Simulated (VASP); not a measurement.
Output of a VASP run:

**OUTCAR**
```
 ion  position               nearest neighbor table
   1  0.000  0.000  0.000-   2 3.33   2 3.33   2 3.33   2 3.33   2 3.33   2 3.33   2 3.33   2 3.33
  LATTYP: Found a simple cubic cell.
 ALAT       =     3.8400000000
 Subroutine PRICEL returns:
 Original cell was already a primitive cell.
 Subroutine GETGRP returns: Found 48 space group operations
The static configuration has the point symmetry O_h .
The dynamic configuration has the point symmetry O_h .
 Subroutine INISYM returns: Found 48 space group operations
 Subroutine IBZKPT returns following result:
 Found     20 irreducible k-points:

 Following reciprocal coordinates:
            Coordinates               Weight
  0.000000  0.000000  0.000000      1.000000
  0.166667  0.000000  0.000000      6.000000
  0.333333  0.000000  0.000000      6.000000
  0.500000  0.000000  0.000000      3.000000
  0.166667  0.166667  0.000000     12.000000
  0.333333  0.166667  0.000000     24.000000
  0.500000  0.166667  0.000000     12.000000
  0.333333  0.333333  0.000000     12.000000
  0.500000  0.333333  0.000000     12.000000
  0.500000  0.500000  0.000000      3.000000
  0.166667  0.166667  0.166667      8.000000
  0.333333  0.166667  0.166667     24.000000
  0.500000  0.166667  0.166667     12.000000
  0.333333  0.333333  0.166667     24.000000
  0.500000  0.333333  0.166667     24.000000
  0.500000  0.500000  0.166667      6.000000
  0.333333  0.333333  0.333333      8.000000
  0.500000  0.333333  0.333333     12.000000
  0.500000  0.500000  0.333333      6.000000
  0.500000  0.500000  0.500000      1.000000
   k-points           NKPTS =     20   k-points in BZ     NKDIM =     20   number of bands    NBANDS=     14
   number of dos      NEDOS =    301   number of ions     NIONS =      2
   total plane-waves  NPLWV =  27000
   dimension x,y,z NGX =    30 NGY =   30 NGZ =   30
   dimension x,y,z NGXF=    60 NGYF=   60 NGZF=   60
   ions per type =               1   1
   PREC   = accura    normal or accurate (medium, high low for compatibility)
   ISTART =      0    job   : 0-new  1-cont  2-samecut
   ICHARG =      2    charge: 1-file 2-atom 10-const
   ISPIN  =      1    spin polarized calculation?
   LNONCOLLINEAR =      F non collinear calculations
   LSORBIT =      F    spin-orbit coupling
   INIWAV =      1    electr: 0-lowe 1-rand  2-diag
   ENCUT  =  520.0 eV  38.22 Ry    6.18 a.u.   7.14  7.14  7.14*2*pi/ulx,y,z
   NELM   =    100;   NELMIN=  2; NELMDL= -5     # of ELM steps
   EDIFF  = 0.1E-05   stopping-criterion for ELM
   LREAL  =      F    real-space projection
   NLSPLINE    = F    spline interpolate recip. space projectors
   LMAXMIX     =    4 max onsite mixed and CHGCAR
   VOSKOWN=      0    Vosko Wilk Nusair interpolation
   EDIFFG = -.1E-01   stopping-criterion for IOM
   NSW    =     60    number of steps for IOM
   NBLOCK =      1;   KBLOCK =     60    inner block; outer block
   IBRION =      2    ionic relax: 0-MD 1-quasi-New 2-CG
   NFREE  =      1    steps in history (QN), initial steepest desc. (CG)
   ISIF   =      3    stress and relaxation
   ISYM   =      2    0-nonsym 1-usesym 2-fastsym
   TEIN   =    0.0    initial temperature
   TEBEG  =    0.0;   TEEND  =   0.0 temperature during run
   SMASS  =  -3.00    Nose mass-parameter (am)
   PSTRESS=    0.0 pullay stress
   NELECT =      20.0000    total number of electrons
   EFERMI =   0.00;   METHOD = LEGACY
   ISMEAR =     0;   SIGMA  =   0.05  broadening in eV -4-tet -1-fermi 0-gaus
   IALGO  =     38    algorithm
   LDIAG  =      T    sub-space diagonalisation (order eigenvalues)
   IMIX   =      4    mixing-type and parameters
     AMIX     =   0.40;   BMIX     =  1.00
     AMIX_MAG =   1.60;   BMIX_MAG =  1.00
     AMIN     =   0.10
   GGA     = 91    functional components
   VOSKOWN =     0    Vosko Wilk Nusair interpolation
   LHFCALC =     F    Hartree Fock is set to
   LHFONE  =     F    Hartree Fock one center treatment
   AEXX    =    0.0000 exact exchange contribution
...
```

File OSZICAR:
```
       N       E                     dE             d eps       ncg     rms          rms(c)
DAV:   1     0.980476067349E+02    0.98048E+02   -0.10047E+04   592   0.125E+03
DAV:   2    -0.236561336326E+01   -0.10041E+03   -0.96868E+02   704   0.253E+02
DAV:   3    -0.647587161629E+01   -0.41103E+01   -0.41019E+01   626   0.464E+01
DAV:   4    -0.650444964051E+01   -0.28578E-01   -0.28576E-01   674   0.466E+00
DAV:   5    -0.650486534190E+01   -0.41570E-03   -0.41570E-03   668   0.539E-01    0.310E+00
DAV:   6    -0.609407721641E+01    0.41079E+00   -0.84155E-01   638   0.581E+00    0.196E+00
DAV:   7    -0.606616598208E+01    0.27911E-01   -0.15807E-01   590   0.225E+00    0.125E+00
DAV:   8    -0.606500466759E+01    0.11613E-02   -0.21507E-02   608   0.114E+00    0.194E-01
DAV:   9    -0.606461976349E+01    0.38490E-03   -0.20334E-03   658   0.267E-01    0.101E-01
DAV:  10    -0.606480502647E+01   -0.18526E-03   -0.43659E-04   578   0.123E-01    0.293E-02
DAV:  11    -0.606480365501E+01    0.13715E-05   -0.13931E-05   708   0.296E-02    0.984E-03
DAV:  12    -0.606480396213E+01   -0.30712E-06   -0.23761E-06   546   0.126E-02
   1 F= -.60648040E+01 E0= -.60648040E+01  d E =-.606480E+01
       N       E                     dE             d eps       ncg     rms          rms(c)
DAV:   1    -0.615500174577E+01   -0.90198E-01   -0.16639E+00   560   0.112E+01    0.175E+00
DAV:   2    -0.607948691450E+01    0.75515E-01   -0.15735E-01   560   0.311E+00    0.531E-01
DAV:   3    -0.606932192444E+01    0.10165E-01   -0.36907E-02   560   0.158E+00    0.402E-01
DAV:   4    -0.606898289089E+01    0.33903E-03   -0.11946E-03   654   0.274E-01    0.106E-01
DAV:   5    -0.606894755413E+01    0.35337E-04   -0.24690E-04   620   0.108E-01    0.197E-02
DAV:   6    -0.606894386615E+01    0.36880E-05   -0.22056E-05   578   0.365E-02    0.699E-03
DAV:   7    -0.606894366176E+01    0.20439E-06   -0.18530E-06   446   0.120E-02
   2 F= -.60689437E+01 E0= -.60689437E+01  d E =-.413970E-02
       N       E                     dE             d eps       ncg     rms          rms(c)
DAV:   1    -0.608657278961E+01   -0.17629E-01   -0.32954E-01   560   0.497E+00    0.774E-01
DAV:   2    -0.607154368730E+01    0.15029E-01   -0.31850E-02   560   0.139E+00    0.234E-01
DAV:   3    -0.606955829919E+01    0.19854E-02   -0.72531E-03   560   0.700E-01    0.174E-01
DAV:   4    -0.606948322794E+01    0.75071E-04   -0.23375E-04   654   0.121E-01    0.477E-02
DAV:   5    -0.606947494494E+01    0.82830E-05   -0.44819E-05   608   0.453E-02    0.966E-03
DAV:   6    -0.606947400547E+01    0.93947E-06   -0.39883E-06   544   0.152E-02
   3 F= -.60694740E+01 E0= -.60694740E+01  d E =-.467004E-02
```

### OUTCAR
```
------------------------ aborting loop because EDIFF is reached ----------------------------------------
  FORCE on cell =-STRESS in cart. coord.  units (eV):
  Direction    XX          YY          ZZ          XY          YZ          ZX
  --------------------------------------------------------------------------------------
  Total        0.0168535      0.0168535      0.0168535      0.0000000      0.0000000     -0.0000000
  in kB        0.4624838      0.4624838      0.4624838      0.0000000      0.0000000     -0.0000000
  external PRESSURE =       0.4624838 kB  Pullay stress =       0.0000000 kB
  volume of cell :       58.39
      direct lattice vectors                 reciprocal lattice vectors
     3.879430699  0.000000000 -0.000000000     0.257769781  0.000000000 -0.000000000
    -0.000000000  3.879430699  0.000000000    -0.000000000  0.257769781  0.000000000
     0.000000000  0.000000000  3.879430699     0.000000000  0.000000000  0.257769781
  FREE ENERGIE OF THE ION-ELECTRON SYSTEM (eV)
  ---------------------------------------------------
  free  energy   TOTEN  =        -6.0694740055 eV

  energy  without entropy=       -6.0694740055  energy(sigma->0) =       -6.06947401

 reached required accuracy - stopping structural energy minimisation
```
(Selected blocks of OUTCAR.)

### POSCAR
```
TlCl
1
    3.8400000000     0.0000000000     0.0000000000
    0.0000000000     3.8400000000     0.0000000000
    0.0000000000     0.0000000000     3.8400000000
Tl Cl
1 1
Direct
  0.0000000000   0.0000000000   0.0000000000
  0.5000000000   0.5000000000   0.5000000000
```

### Question
Write an INCAR and KPOINTS that could have produced this output.

### Answer
One answer among several that fit: the input of the run itself, PW91 GGA, plane waves, VASP's PBE PAW potentials (set 64).

KPOINTS:
```
Automatic mesh
0
Gamma
6 6 6
0 0 0
```

INCAR:
```
! general
SYSTEM =TlCl
PREC   =Accurate
ENCUT  =520
LREAL  =.False.
LASPH  =.True.

! electronic loop
EDIFF  =1E-6
NELM   =100
ALGO   =Normal
LMAXMIX=4

! smearing
ISMEAR =0
SIGMA  =0.05

! functional
GGA    =91

! ions
IBRION =2
NSW    =60
ISIF   =3
EDIFFG =-0.01

! output
LWAVE  =.False.
LCHARG =.False.
```

POTCAR, in this order: Tl_d Cl (PBE.64 set). Program: vasp_std.

Energy and stress use the plane-wave basis of the starting cell.

The compound is TlCl in the CsCl type structure. This run relaxes it. Symmetry was kept, so distortions that lower it aren't found.
